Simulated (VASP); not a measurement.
# KMnF3 (Pm-3m) in VASP: single point with r2SCAN+U

Aim: the single point of KMnF3 with r2SCAN+U.

Program: VASP 6.6.1. These are calculated values, not measurements. Logs are shortened: lines on timing, memory, paths and dates and some standing lists are left out, and cuts for length are marked.

## Step 1: The cell of the first run

Symmetry: Pm-3m, No. 221, cubic system. Conventional cell: a = 4.394 Å, b = 4.394 Å, c = 4.394 Å, α = 90.00°, β = 90.00°, γ = 90.00°. Within 2.9 Å of Mn (site symmetry m-3m) lie 6 F at 2.20 Å. F (site symmetry 4/mmm) has 2 Mn at 2.20 Å within 2.9 Å. Within 4.1 Å of K (site symmetry m-3m) lie 12 F at 3.11 Å and 8 Mn at 3.81 Å.

## Step 2: Single point, r2SCAN+U, collinear spin, ferromagnetic start

Input file POSCAR:

```
KMnF3
1.0
    4.3943715400      0.0000000000      0.0000000000
    0.0000000000      4.3943715400      0.0000000000
    0.0000000000      0.0000000000      4.3943715400
Mn F K
1 3 1
Direct
    0.0000000000      0.0000000000      0.0000000000
    0.5000000000      0.0000000000      0.0000000000
    0.0000000000      0.5000000000      0.0000000000
    0.0000000000      0.0000000000      0.5000000000
    0.5000000000      0.5000000000      0.5000000000
```

Input file INCAR.step1:

```
SYSTEM = KMnF3
PREC = Accurate
ENCUT = 520
ISMEAR = -1
SIGMA = 0.1
LREAL = .FALSE.
LASPH = .TRUE.
NELM = 150
ISPIN = 2
MAGMOM = 5 0 0 0 0
LMAXMIX = 4
LDAU = .TRUE.
LDAUTYPE = 2
LDAUL = 2 -1 -1
LDAUU = 6.78 0 0
LDAUJ = 0 0 0
NBANDS = 34
GGA = PE
ALGO = Normal
EDIFF = 1E-4
LWAVE = .TRUE.
LCHARG = .FALSE.
```

Input file INCAR.step2:

```
SYSTEM = KMnF3
PREC = Accurate
ENCUT = 520
EDIFF = 1E-6
ISMEAR = -1
SIGMA = 0.1
LREAL = .FALSE.
LASPH = .TRUE.
NELM = 150
ALGO = Normal
ISIF = 2
LWAVE = .FALSE.
LCHARG = .FALSE.
ISPIN = 2
MAGMOM = 5 0 0 0 0
LORBIT = 11
LMAXMIX = 4
LDAU = .TRUE.
LDAUTYPE = 2
LDAUL = 2 -1 -1
LDAUU = 6.78 0 0
LDAUJ = 0 0 0
LDAUPRINT = 1
METAGGA = R2SCAN
LMIXTAU = .TRUE.
NBANDS = 34
ISTART = 1
```

Input file KPOINTS:

```
Automatic mesh
0
G
  6 6 6
  0 0 0
```

Potentials or basis: VASP PAW PBE potentials, release 64 (Mn_pv, F, K_sv).

On the command line:

```
> cat potpaw_PBE.64/Mn_pv/POTCAR potpaw_PBE.64/F/POTCAR potpaw_PBE.64/K_sv/POTCAR > POTCAR
> cp INCAR.step1 INCAR
> mpirun -np 1 vasp_std > vasp.out
> cp INCAR.step2 INCAR
> mpirun -np 1 vasp_std > vasp.out
```

OUTCAR:

```text
SYSTEM = KMnF3
   PREC = Accurate
   ENCUT = 520
   EDIFF = 1E-6
   ISMEAR = -1
   LREAL = .FALSE.
   LASPH = .TRUE.
   NELM = 150
   ISIF = 2
   ISPIN = 2
   LORBIT = 11
   METAGGA = R2SCAN
   ISTART = 1

 ion  position               nearest neighbor table
   1  0.000  0.000  0.000-   2 2.20   3 2.20   4 2.20   4 2.20   3 2.20   2 2.20
   2  0.500  0.000  0.000-   1 2.20   1 2.20
   3  0.000  0.500  0.000-   1 2.20   1 2.20
   4  0.000  0.000  0.500-   1 2.20   1 2.20
   5  0.500  0.500  0.500-

  LATTYP: Found a simple cubic cell.
 ALAT       =     4.3943715400

  Lattice vectors:

 A1 = (   4.3943715400,   0.0000000000,   0.0000000000)
 A2 = (   0.0000000000,   4.3943715400,   0.0000000000)
 A3 = (   0.0000000000,   0.0000000000,   4.3943715400)

Analysis of symmetry for initial positions (statically):
=====================================================================
 Subroutine PRICEL returns:
 Original cell was already a primitive cell.

 Routine SETGRP: Setting up the symmetry group for a
 simple cubic supercell.

 Subroutine GETGRP returns: Found 48 space group operations
 (whereof 48 operations were pure point group operations)
 out of a pool of 48 trial point group operations.

The static configuration has the point symmetry O_h .

Analysis of symmetry for dynamics (positions and initial velocities):
=====================================================================
 Subroutine PRICEL returns:
 Original cell was already a primitive cell.

 Routine SETGRP: Setting up the symmetry group for a
 simple cubic supercell.

 Subroutine GETGRP returns: Found 48 space group operations
 (whereof 48 operations were pure point group operations)
 out of a pool of 48 trial point group operations.

The dynamic configuration has the point symmetry O_h .

Analysis of structural, dynamic, and magnetic symmetry:
=====================================================================
 Subroutine PRICEL returns:
 Original cell was already a primitive cell.

 Routine SETGRP: Setting up the symmetry group for a
 simple cubic supercell.

 Subroutine GETGRP returns: Found 48 space group operations
 (whereof 48 operations were pure point group operations)
 out of a pool of 48 trial point group operations.

The overall configuration has the point symmetry O_h .

 Subroutine INISYM returns: Found 48 space group operations
 (whereof 48 operations are pure point group operations),
 and found     1 'primitive' translations

----------------------------------------------------------------------------------------

                                     Primitive cell

  volume of cell :      84.8575

  direct lattice vectors                    reciprocal lattice vectors
     4.394371540  0.000000000  0.000000000     0.227563826  0.000000000  0.000000000
     0.000000000  4.394371540  0.000000000     0.000000000  0.227563826  0.000000000
     0.000000000  0.000000000  4.394371540     0.000000000  0.000000000  0.227563826

  length of vectors
     4.394371540  4.394371540  4.394371540     0.227563826  0.227563826  0.227563826

  position of ions in fractional coordinates (direct lattice)
     0.000000000  0.000000000  0.000000000
     0.500000000  0.000000000  0.000000000
     0.000000000  0.500000000  0.000000000
     0.000000000  0.000000000  0.500000000
     0.500000000  0.500000000  0.500000000

  ion indices of the primitive-cell ions
   primitive index   ion index
                 1           1
                 2           2
                 3           3
                 4           4
[... 84 lines left out ...]
   EFERMI_NEDOS =   21; number of points for ismear=-14 and -15
   IALGO  =     38    algorithm
   IMIX   =      4    mixing-type and parameters
     AMIX     =   0.40;   BMIX     =  1.00
     AMIX_MAG =   1.60;   BMIX_MAG =  1.00
  volume/ion in A,a.u.               =      16.97       114.53
  Fermi-wavevector in a.u.,A,eV,Ry     =   1.305171  2.466416 23.177148  1.703472
  Thomas-Fermi vector in A             =   2.436058
   LORBIT       =     11    0 simple, 1 ext, 2 COOP (PROOUT), +10 PAW based schemes
 LDA+U is selected, type is set to LDAUTYPE =  2
   angular momentum for each species LDAUL =     2   -1   -1
   U (eV)           for each species LDAUU =   6.8  0.0  0.0
   J (eV)           for each species LDAUJ =   0.0  0.0  0.0
   METAGGA = R2SCAN    functional components
   LHFCALC =     F    Hartree Fock is set to
   AEXX    =    0.0000 exact exchange contribution
   IVDW    =     0    specifies the selected vdW correction
   LEPSILON=     F    determine dielectric tensor
   LRPA    =     F    only Hartree local field effects (RPA)
 spin polarized calculation
  energy-cutoff  :      520.00
  volume of cell :       84.86
 maximum number of plane-waves:      2320
 NGX is ok and might be reduce to    36
   NGX = 17   NGY = 17   NGZ = 17

atom =   1  type =  1  l = 2

 onsite density matrix

spin component  1

  0.9566 -0.0000  0.0000 -0.0000  0.0000
 -0.0000  0.9566  0.0000 -0.0000 -0.0000
  0.0000  0.0000  0.9840 -0.0000  0.0000
 -0.0000 -0.0000 -0.0000  0.9566  0.0000
  0.0000 -0.0000  0.0000  0.0000  0.9840

spin component  2

  0.0081  0.0000 -0.0000  0.0000 -0.0000
  0.0000  0.0081 -0.0000 -0.0000  0.0000
 -0.0000 -0.0000  0.0353 -0.0000 -0.0000
  0.0000 -0.0000 -0.0000  0.0081 -0.0000
 -0.0000  0.0000 -0.0000 -0.0000  0.0353

 occupancies and eigenvectors

  o =  0.0081  v =  0.0000  0.0000  0.0000  0.0000  0.0000  0.0000 -1.0000 -0.0000  0.0000  0.0000      0.0000  0.0000  0.0000  0.0000  0.0000  0.0000  0.0000  0.0000  0.0000  0.0000
  o =  0.0081  v =  0.0000  0.0000  0.0000  0.0000  0.0000  1.0000  0.0000  0.0000  0.0000  0.0000      0.0000  0.0000  0.0000  0.0000  0.0000  0.0000  0.0000  0.0000  0.0000  0.0000
  o =  0.0081  v =  0.0000  0.0000  0.0000  0.0000  0.0000  0.0000  0.0000  0.0000  1.0000  0.0000      0.0000  0.0000  0.0000  0.0000  0.0000  0.0000  0.0000  0.0000  0.0000  0.0000
  o =  0.0353  v =  0.0000  0.0000  0.0000  0.0000  0.0000  0.0000 -0.0000  0.0002  0.0000 -1.0000      0.0000  0.0000  0.0000  0.0000  0.0000  0.0000  0.0000  0.0000  0.0000  0.0000
  o =  0.0353  v =  0.0000  0.0000  0.0000  0.0000  0.0000  0.0000 -0.0000  1.0000 -0.0000  0.0002      0.0000  0.0000  0.0000  0.0000  0.0000  0.0000  0.0000  0.0000  0.0000  0.0000
  o =  0.9566  v =  0.0000 -0.0344 -0.0000  0.9994  0.0000  0.0000  0.0000  0.0000  0.0000  0.0000      0.0000  0.0000  0.0000  0.0000  0.0000  0.0000  0.0000  0.0000  0.0000  0.0000
  o =  0.9566  v =  1.0000  0.0000  0.0000  0.0000  0.0000  0.0000  0.0000  0.0000  0.0000  0.0000      0.0000  0.0000  0.0000  0.0000  0.0000  0.0000  0.0000  0.0000  0.0000  0.0000
  o =  0.9566  v =  0.0000  0.9994 -0.0000  0.0344  0.0000  0.0000  0.0000  0.0000  0.0000  0.0000      0.0000  0.0000  0.0000  0.0000  0.0000  0.0000  0.0000  0.0000  0.0000  0.0000
  o =  0.9840  v =  0.0000 -0.0000 -1.0000 -0.0000  0.0009  0.0000  0.0000  0.0000  0.0000  0.0000      0.0000  0.0000  0.0000  0.0000  0.0000  0.0000  0.0000  0.0000  0.0000  0.0000
  o =  0.9840  v =  0.0000 -0.0000  0.0009 -0.0000  1.0000  0.0000  0.0000  0.0000  0.0000  0.0000      0.0000  0.0000  0.0000  0.0000  0.0000  0.0000  0.0000  0.0000  0.0000  0.0000

 number of electron      42.9999948 magnetization       4.9999996

 Free energy of the ion-electron system (eV)
  ---------------------------------------------------
  ext. energy  EPLUGINS =         0.00000000
  ---------------------------------------------------
  free energy    TOTEN  =       -43.78010571 eV

  energy without entropy =      -43.78010571  energy(sigma->0) =      -43.78010571

 E-fermi :   1.0949     XC(G=0):  -9.1958

 val. band max:       -1.0774130888   @ k =   0.5000   0.5000   0.5000
 cond. band min:       3.1004284979   @ k =   0.0000   0.0000   0.0000
 fundamental gap:      4.1778415867
 Fermi energy:         1.0948880734

 spin component 1

 k-point     1 :       0.0000    0.0000    0.0000
  band No.  band energies     occupation
      1     -51.0343      1.00000
      2     -51.0343      1.00000
      3     -51.0343      1.00000
      4     -30.1246      1.00000
      5     -23.4332      1.00000
      6     -23.1700      1.00000
[... 709 lines left out ...]
     32      10.7667      0.00000
     33      10.9061      0.00000
 Fermi energy:         1.0948880734

 spin component 2

 k-point     1 :       0.0000    0.0000    0.0000
  band No.  band energies     occupation
      1     -44.3269      1.00000
      2     -44.3269      1.00000
      3     -44.3269      1.00000
      4     -30.1251      1.00000
      5     -23.3752      1.00000
      6     -23.0654      1.00000
[... 709 lines left out ...]
     32      11.3080      0.00000
     33      11.3080      0.00000
 [bands above 33 left out]

------------------------ aborting loop because EDIFF is reached ----------------------------------------

  FORCE on cell =-STRESS in cart. coord.  units (eV):
  Direction    XX          YY          ZZ          XY          YZ          ZX
  --------------------------------------------------------------------------------------
  -------------------------------------------------------------------------------------
  Total       -3.6909477     -3.6909477     -3.6909477     -0.0000000      0.0000000     -0.0000000
  in kB      -69.6880244    -69.6880244    -69.6880244     -0.0000000      0.0000000     -0.0000000
  external PRESSURE =     -69.6880244 kB  Pullay stress =       0.0000000 kB

 VOLUME and BASIS-vectors are now :
 -----------------------------------------------------------------------------
  energy-cutoff  :      520.00
  volume of cell :       84.86
      direct lattice vectors                 reciprocal lattice vectors
     4.394371540  0.000000000  0.000000000     0.227563826  0.000000000  0.000000000
     0.000000000  4.394371540  0.000000000     0.000000000  0.227563826  0.000000000
     0.000000000  0.000000000  4.394371540     0.000000000  0.000000000  0.227563826

 POSITION                                       TOTAL-FORCE (eV/Angst)
 -----------------------------------------------------------------------------------
      0.00000      0.00000      0.00000         0.000000      0.000000      0.000000
      2.19719      0.00000      0.00000         0.000000      0.000000      0.000000
      0.00000      2.19719      0.00000         0.000000      0.000000      0.000000
      0.00000      0.00000      2.19719         0.000000      0.000000      0.000000
      2.19719      2.19719      2.19719         0.000000      0.000000      0.000000
 -----------------------------------------------------------------------------------
    total drift:                                0.000000      0.000000     -0.000000

  FREE ENERGIE OF THE ION-ELECTRON SYSTEM (eV)
  ---------------------------------------------------
  free  energy   TOTEN  =       -43.7801057125 eV

  energy  without entropy=      -43.7801057124  energy(sigma->0) =      -43.78010571

 total charge

# of ion       s       p       d       tot
------------------------------------------
    1        0.145   6.111   4.917  11.172
    2        1.733   4.377   0.000   6.110
    3        1.733   4.377   0.000   6.110
    4        1.733   4.377   0.000   6.110
    5        1.952   5.670   0.011   7.632
--------------------------------------------------
tot          7.297  24.910   4.927  37.134

 magnetization (x)

# of ion       s       p       d       tot
------------------------------------------
    1        0.021   0.018   4.733   4.773
    2        0.003   0.015   0.000   0.019
    3        0.003   0.015   0.000   0.019
    4        0.003   0.015   0.000   0.019
    5       -0.000  -0.000  -0.000  -0.000
--------------------------------------------------
tot          0.031   0.064   4.733   4.829
```

It took 6.3 min on 1 thread of Intel Xeon Platinum 8375C at 2.90GHz (Ice Lake), shared host; peak memory 0.31 GiB.

What came out:

| Item | Value |
| --- | --- |
| Free energy | -43.7801 eV |
| Pressure | -7.0 GPa |
| Band gap on the k mesh | 4.18 eV (least direct gap 6.18 eV) |
| Net moment | 5.00 μB per cell |
| Site moments | Mn +4.77; F +0.02; K -0.00 μB |
| Valence electrons inside the program's atomic spheres | Mn 11.17; F 6.11; K 7.63 |

Levels at points of the mesh, in eV from the valence-band top:
Spin up:
```
           k point  band 21  band 22  band 23  band 24  band 25  band 26  band 27  band 28
(0.00, 0.00, 0.00)    -2.16    -2.06    -2.06    -2.06     4.18     8.60     8.60    10.06
(0.50, 0.00, 0.00)    -2.14    -1.73    -1.73    -1.22     6.71     7.40     9.33    10.54
(0.50, 0.50, 0.00)    -1.77    -1.76    -1.76     0.00     7.97     9.26     9.26     9.29
(0.50, 0.50, 0.50)    -1.76    -1.76     0.00     0.00     8.34     8.34     8.34    10.33
```
Spin down:
```tsv
k point	band 17	band 18	band 19	band 20	band 21	band 22
(0.00, 0.00, 0.00)	-2.00	-2.00	-2.00	4.96	8.16	8.16
(0.50, 0.00, 0.00)	-2.23	-2.08	-2.08	7.37	7.58	8.37
(0.50, 0.50, 0.00)	-2.33	-2.33	-1.70	8.23	8.59	8.59
(0.50, 0.50, 0.50)	-1.69	-1.69	-1.69	8.72	8.72	8.72
```

Eigenvalues of the final occupation matrices:
| site | spin | trace | eigenvalues |
| --- | --- | --- | --- |
| site 1 d | 1 | 4.84 | 0.96 0.96 0.96 0.98 0.98 |
| site 1 d | 2 | 0.09 | 0.01 0.01 0.01 0.04 0.04 |

Caveat: the cell stands under tension; the PAW data sets were made with another functional, which shifts forces and pressure a little; a cell with one magnetic atom can't hold antiferromagnetic order, which such compounds often take.
